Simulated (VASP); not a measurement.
These are PBE GGA, VASP's PBE PAW potentials (set 64) (plane waves; VASP) values and carry that method's errors.

VASP ran on this input.

### POSCAR
```
Sn
1
    0.0000000000     3.3262222753     3.3262222753
    3.3262222753     0.0000000000     3.3262222753
    3.3262222753     3.3262222753    -0.0000000000
Sn
2
Direct
  0.0000000000   0.0000000000   1.0000000000
  0.2500000000   0.2500000000   0.2500000000
```

### INCAR
```
SYSTEM = Sn
PREC = Accurate
ENCUT = 500
EDIFF = 1E-6
NELM = 100
ALGO = Normal
LREAL = .FALSE.
LASPH = .TRUE.
ISMEAR = 1
SIGMA = 0.1
GGA = PE
LMAXMIX = 4
LWAVE = .FALSE.
LCHARG = .FALSE.
IBRION = 2
ISIF = 3
NSW = 40
EDIFFG = -0.02
```

KPOINTS:
```
Automatic
0
G
10 10 10
0 0 0
```

POTCAR, in this order: Sn_d (PBE.64 set). Program: vasp_std.

Output

**OSZICAR**
```
       N       E                     dE             d eps       ncg     rms          rms(c)
DAV:   1     0.201097245701E+03    0.20110E+03   -0.14772E+04  1692   0.208E+03
DAV:   2     0.114487225777E+02   -0.18965E+03   -0.18750E+03  1692   0.427E+02
DAV:   3    -0.711913110222E+01   -0.18568E+02   -0.18437E+02  1952   0.144E+02
DAV:   4    -0.771062219484E+01   -0.59149E+00   -0.59052E+00  1886   0.278E+01
DAV:   5    -0.773422343997E+01   -0.23601E-01   -0.23600E-01  2278   0.514E+00    0.290E+00
DAV:   6    -0.770328789292E+01    0.30936E-01   -0.27354E-02  2004   0.235E+00    0.170E+00
DAV:   7    -0.768837649512E+01    0.14911E-01   -0.43326E-02  1802   0.243E+00    0.163E-01
DAV:   8    -0.768999708385E+01   -0.16206E-02   -0.50094E-03  1804   0.921E-01    0.581E-02
DAV:   9    -0.769043839183E+01   -0.44131E-03   -0.63793E-04  2116   0.160E-01    0.158E-02
DAV:  10    -0.769045372450E+01   -0.15333E-04   -0.38090E-05  1954   0.608E-02    0.570E-03
DAV:  11    -0.769045853638E+01   -0.48119E-05   -0.81514E-06  1374   0.182E-02    0.144E-03
DAV:  12    -0.769045867158E+01   -0.13520E-06   -0.20954E-07  1086   0.633E-03
   1 F= -.76904587E+01 E0= -.76902509E+01  d E =-.769046E+01
```

### OUTCAR
```
------------------------ aborting loop because EDIFF is reached ----------------------------------------
  FORCE on cell =-STRESS in cart. coord.  units (eV):
  Direction    XX          YY          ZZ          XY          YZ          ZX
  --------------------------------------------------------------------------------------
  Total        0.0091026      0.0091026      0.0091026      0.0000000      0.0000000      0.0000000
  in kB        0.1981501      0.1981501      0.1981501      0.0000000      0.0000000      0.0000000
  external PRESSURE =       0.1981501 kB  Pullay stress =       0.0000000 kB
  volume of cell :       73.60
      direct lattice vectors                 reciprocal lattice vectors
     0.000000000  3.326222275  3.326222275    -0.150320682  0.150320682  0.150320682
     3.326222275  0.000000000  3.326222275     0.150320682 -0.150320682  0.150320682
     3.326222275  3.326222275  0.000000000     0.150320682  0.150320682 -0.150320682
 POSITION                                       TOTAL-FORCE (eV/Angst)
 -----------------------------------------------------------------------------------
      0.00000      0.00000      0.00000        -0.000000     -0.000000     -0.000000
      1.66311      1.66311      1.66311         0.000000      0.000000      0.000000
 -----------------------------------------------------------------------------------
    total drift:                                0.000000      0.000000      0.000000
  FREE ENERGIE OF THE ION-ELECTRON SYSTEM (eV)
  ---------------------------------------------------
  free  energy   TOTEN  =        -7.6904586716 eV

  energy  without entropy=       -7.6898354860  energy(sigma->0) =       -7.69025094

 reached required accuracy - stopping structural energy minimisation
```
(Selected blocks of OUTCAR.)

The compound is Sn in the diamond structure, grey tin, stable below 13 °C. It was relaxed first, which changed the volume by +8 %.
